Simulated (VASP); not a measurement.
# SrMnO3 (Pm-3m) in VASP: notebook, part 2 of 3

VASP 6.6.1.

## (3) Single point, PBE+U, collinear spin, typed start

INCAR

```
PREC = Accurate
ENCUT = 520
EDIFF = 1E-6
ISMEAR = -1
SIGMA = 0.054
LREAL = F
LASPH = T
NELM = 150
ALGO = Normal
ISIF = 2
LWAVE = F
LCHARG = F
ISPIN = 2
MAGMOM = 2.6 0 0 0 0
LORBIT = 11
LMAXMIX = 4
LDAU = T
LDAUTYPE = 2
LDAUL = 2 -1 -1
LDAUU = 2.53 0 0
LDAUJ = 0 0 0
LDAUPRINT = 1
GGA = PE
NBANDS = 32
```

KPOINTS

```
Automatic mesh
0
Gamma
  5 5 5
```

POSCAR

```
SrMnO3
1.0
    3.8036803100      0.0000000000      0.0000000000
    0.0000000000      3.8036803100      0.0000000000
    0.0000000000      0.0000000000      3.8036803100
Mn O Sr
1 3 1
Direct
    0.0000000000      0.0000000000      0.0000000000
    0.5000000000      0.0000000000      0.0000000000
    0.0000000000      0.5000000000      0.0000000000
    0.0000000000      0.0000000000      0.5000000000
    0.5000000000      0.5000000000      0.5000000000
```

Potentials or basis: VASP PAW PBE potentials, release 64 (Mn_pv, O, Sr_sv).

Command:

```console
cat potpaw_PBE.64/Mn_pv/POTCAR potpaw_PBE.64/O/POTCAR potpaw_PBE.64/Sr_sv/POTCAR > POTCAR
mpirun -np 1 vasp_std > vasp.out
```

OUTCAR:

```text
PREC = Accurate
   ENCUT = 520
   EDIFF = 1E-6
   ISMEAR = -1
   LREAL = F
   LASPH = T
   NELM = 150
   ISIF = 2
   ISPIN = 2
   LORBIT = 11
   GGA = PE

 ion  position               nearest neighbor table
   1  0.000  0.000  0.000-   2 1.90   3 1.90   4 1.90   4 1.90   3 1.90   2 1.90   5 3.29   5 3.29
                             5 3.29   5 3.29   5 3.29   5 3.29   5 3.29   5 3.29
   2  0.500  0.000  0.000-   1 1.90   1 1.90   5 2.69   5 2.69   5 2.69   5 2.69
   3  0.000  0.500  0.000-   1 1.90   1 1.90   5 2.69   5 2.69   5 2.69   5 2.69
   4  0.000  0.000  0.500-   1 1.90   1 1.90   5 2.69   5 2.69   5 2.69   5 2.69
   5  0.500  0.500  0.500-   2 2.69   3 2.69   4 2.69   2 2.69   3 2.69   2 2.69   4 2.69   2 2.69
                             3 2.69   4 2.69   3 2.69   4 2.69   1 3.29   1 3.29   1 3.29   1 3.29

  LATTYP: Found a simple cubic cell.
 ALAT       =     3.8036803100

  Lattice vectors:

 A1 = (   3.8036803100,   0.0000000000,   0.0000000000)
 A2 = (   0.0000000000,   3.8036803100,   0.0000000000)
 A3 = (   0.0000000000,   0.0000000000,   3.8036803100)

Analysis of symmetry for initial positions (statically):
=====================================================================
 Subroutine PRICEL returns:
 Original cell was already a primitive cell.

 Routine SETGRP: Setting up the symmetry group for a
 simple cubic supercell.

 Subroutine GETGRP returns: Found 48 space group operations
 (whereof 48 operations were pure point group operations)
 out of a pool of 48 trial point group operations.

The static configuration has the point symmetry O_h .

Analysis of symmetry for dynamics (positions and initial velocities):
=====================================================================
 Subroutine PRICEL returns:
 Original cell was already a primitive cell.

 Routine SETGRP: Setting up the symmetry group for a
 simple cubic supercell.

 Subroutine GETGRP returns: Found 48 space group operations
 (whereof 48 operations were pure point group operations)
 out of a pool of 48 trial point group operations.

The dynamic configuration has the point symmetry O_h .

Analysis of structural, dynamic, and magnetic symmetry:
=====================================================================
 Subroutine PRICEL returns:
 Original cell was already a primitive cell.

 Routine SETGRP: Setting up the symmetry group for a
 simple cubic supercell.

 Subroutine GETGRP returns: Found 48 space group operations
 (whereof 48 operations were pure point group operations)
 out of a pool of 48 trial point group operations.

The overall configuration has the point symmetry O_h .

 Subroutine INISYM returns: Found 48 space group operations
 (whereof 48 operations are pure point group operations),
 and found     1 'primitive' translations

----------------------------------------------------------------------------------------

                                     Primitive cell
[... 140 lines left out ...]
  0.0000 -0.0000 -0.0000  0.1328 -0.0000
  0.0000  0.0000  0.0000 -0.0000  0.3097

 occupancies and eigenvectors

  o =  0.1328  v =  0.0000  0.0000  0.0000  0.0000  0.0000  0.0000  0.0035 -0.0000 -1.0000 -0.0000      0.0000  0.0000  0.0000  0.0000  0.0000  0.0000  0.0000  0.0000  0.0000  0.0000
  o =  0.1328  v =  0.0000  0.0000  0.0000  0.0000  0.0000  0.0000 -1.0000 -0.0000 -0.0035  0.0000      0.0000  0.0000  0.0000  0.0000  0.0000  0.0000  0.0000  0.0000  0.0000  0.0000
  o =  0.1328  v =  0.0000  0.0000  0.0000  0.0000  0.0000  1.0000  0.0000  0.0000  0.0000  0.0000      0.0000  0.0000  0.0000  0.0000  0.0000  0.0000  0.0000  0.0000  0.0000  0.0000
  o =  0.3097  v =  0.0000  0.0000  0.0000  0.0000  0.0000  0.0000  0.0000 -0.3248 -0.0000  0.9458      0.0000  0.0000  0.0000  0.0000  0.0000  0.0000  0.0000  0.0000  0.0000  0.0000
  o =  0.3097  v =  0.0000  0.0000  0.0000  0.0000  0.0000  0.0000 -0.0000  0.9458 -0.0000  0.3248      0.0000  0.0000  0.0000  0.0000  0.0000  0.0000  0.0000  0.0000  0.0000  0.0000
  o =  0.4962  v =  0.0000 -0.0000 -1.0000  0.0000 -0.0062  0.0000  0.0000  0.0000  0.0000  0.0000      0.0000  0.0000  0.0000  0.0000  0.0000  0.0000  0.0000  0.0000  0.0000  0.0000
  o =  0.4962  v =  0.0000  0.0000  0.0062  0.0000 -1.0000  0.0000  0.0000  0.0000  0.0000  0.0000      0.0000  0.0000  0.0000  0.0000  0.0000  0.0000  0.0000  0.0000  0.0000  0.0000
  o =  0.9673  v =  1.0000  0.0000  0.0000  0.0000  0.0000  0.0000  0.0000  0.0000  0.0000  0.0000      0.0000  0.0000  0.0000  0.0000  0.0000  0.0000  0.0000  0.0000  0.0000  0.0000
  o =  0.9673  v =  0.0000  0.9987 -0.0000  0.0519  0.0000  0.0000  0.0000  0.0000  0.0000  0.0000      0.0000  0.0000  0.0000  0.0000  0.0000  0.0000  0.0000  0.0000  0.0000  0.0000
  o =  0.9673  v =  0.0000 -0.0519  0.0000  0.9987  0.0000  0.0000  0.0000  0.0000  0.0000  0.0000      0.0000  0.0000  0.0000  0.0000  0.0000  0.0000  0.0000  0.0000  0.0000  0.0000

 number of electron      40.9999987 magnetization       3.2203907

 Free energy of the ion-electron system (eV)
  ---------------------------------------------------
  ext. energy  EPLUGINS =         0.00000000
  ---------------------------------------------------
  free energy    TOTEN  =       -34.82298428 eV

  energy without entropy =      -34.81050949  energy(sigma->0) =      -34.81674689

 E-fermi :   4.1625     XC(G=0): -11.6810

 val. band max:        4.0968309898   @ k =   0.4000   0.4000   0.2000
 cond. band min:       4.2006086636   @ k =   0.4000   0.4000   0.4000
 fundamental gap:      0.1037776738
 Fermi energy:         4.1624792818

 spin component 1

 k-point     1 :       0.0000    0.0000    0.0000
  band No.  band energies     occupation
      1     -46.0952      1.00000
      2     -46.0951      1.00000
      3     -46.0951      1.00000
      4     -28.1347      1.00000
      5     -14.0286      1.00000
      6     -12.5644      1.00000
[... 339 lines left out ...]
     31      18.9040      0.00000
     32      19.6669      0.00000
 Fermi energy:         4.1624792818

 spin component 2

 k-point     1 :       0.0000    0.0000    0.0000
  band No.  band energies     occupation
      1     -42.8683      1.00000
      2     -42.8683      1.00000
      3     -42.8683      1.00000
      4     -28.1284      1.00000
      5     -13.8761      1.00000
      6     -12.3679      1.00000
[... 339 lines left out ...]
     31      19.1495      0.00000
     32      19.8562      0.00000

------------------------ aborting loop because EDIFF is reached ----------------------------------------

  FORCE on cell =-STRESS in cart. coord.  units (eV):
  Direction    XX          YY          ZZ          XY          YZ          ZX
  --------------------------------------------------------------------------------------
  -------------------------------------------------------------------------------------
  Total        2.7115475      2.7115475      2.7115475     -0.0000000     -0.0000000      0.0000000
  in kB       78.9433899     78.9433899     78.9433899     -0.0000000     -0.0000000      0.0000000
  external PRESSURE =      78.9433899 kB  Pullay stress =       0.0000000 kB

 VOLUME and BASIS-vectors are now :
 -----------------------------------------------------------------------------
  energy-cutoff  :      520.00
  volume of cell :       55.03
      direct lattice vectors                 reciprocal lattice vectors
     3.803680310  0.000000000  0.000000000     0.262903272  0.000000000  0.000000000
     0.000000000  3.803680310  0.000000000     0.000000000  0.262903272  0.000000000
     0.000000000  0.000000000  3.803680310     0.000000000  0.000000000  0.262903272

 POSITION                                       TOTAL-FORCE (eV/Angst)
 -----------------------------------------------------------------------------------
      0.00000      0.00000      0.00000         0.000000      0.000000      0.000000
      1.90184      0.00000      0.00000         0.000000      0.000000      0.000000
      0.00000      1.90184      0.00000         0.000000      0.000000      0.000000
      0.00000      0.00000      1.90184         0.000000      0.000000      0.000000
      1.90184      1.90184      1.90184         0.000000      0.000000      0.000000
 -----------------------------------------------------------------------------------
    total drift:                               -0.000000      0.000000     -0.000000

  FREE ENERGIE OF THE ION-ELECTRON SYSTEM (eV)
  ---------------------------------------------------
  free  energy   TOTEN  =       -34.8229842809 eV

  energy  without entropy=      -34.8105094937  energy(sigma->0) =      -34.81674689

 total charge

# of ion       s       p       d       tot
------------------------------------------
    1        0.335   6.444   4.878  11.658
    2        1.561   3.478   0.000   5.039
    3        1.561   3.478   0.000   5.039
    4        1.561   3.478   0.000   5.039
    5        2.002   5.812   0.230   8.045
--------------------------------------------------
tot          7.022  22.689   5.109  34.820

 magnetization (x)

# of ion       s       p       d       tot
------------------------------------------
    1        0.005   0.011   2.875   2.891
    2        0.001   0.063   0.000   0.064
    3        0.001   0.063   0.000   0.064
    4        0.001   0.063   0.000   0.064
    5        0.001   0.002   0.005   0.008
--------------------------------------------------
tot          0.009   0.204   2.880   3.092
```

Run time: 18 s. Hardware: 1 thread of Intel Xeon 6975P-C (Granite Rapids), shared host; peak memory 0.19 GiB.

Results:

```yaml
Free_energy: -34.8230 eV
Pressure: 7.9 GPa
Band_gap_on_the_k_mesh: none (metal or under the smearing width)
Net_moment: 3.22 μB per cell
Site_moments: Mn +2.89; O +0.06; Sr +0.01 μB
Valence_electrons_inside_the_program's_atomic_spheres: Mn 11.66; O 5.04; Sr 8.04
```

Levels at points of the mesh, in eV from the Fermi level:
Spin up:
```tsv
k point	band 19	band 20	band 21	band 22	band 23	band 24	band 25	band 26
(0.00, 0.00, 0.00)	-1.35	-0.53	-0.53	-0.53	-0.38	-0.38	5.72	5.72
```
Spin down:
```tsv
k point	band 17	band 18	band 19	band 20	band 21	band 22
(0.00, 0.00, 0.00)	-0.43	-0.43	-0.43	1.53	1.53	1.53
```

Eigenvalues of the final occupation matrices:
| site | spin | trace | eigenvalues |
| --- | --- | --- | --- |
| site 1 d | 1 | 3.89 | 0.50 0.50 0.97 0.97 0.97 |
| site 1 d | 2 | 1.02 | 0.13 0.13 0.13 0.31 0.31 |

Caveat: a cell with one magnetic atom can't hold antiferromagnetic order, which such compounds often take.

[end of part 2 of 3]
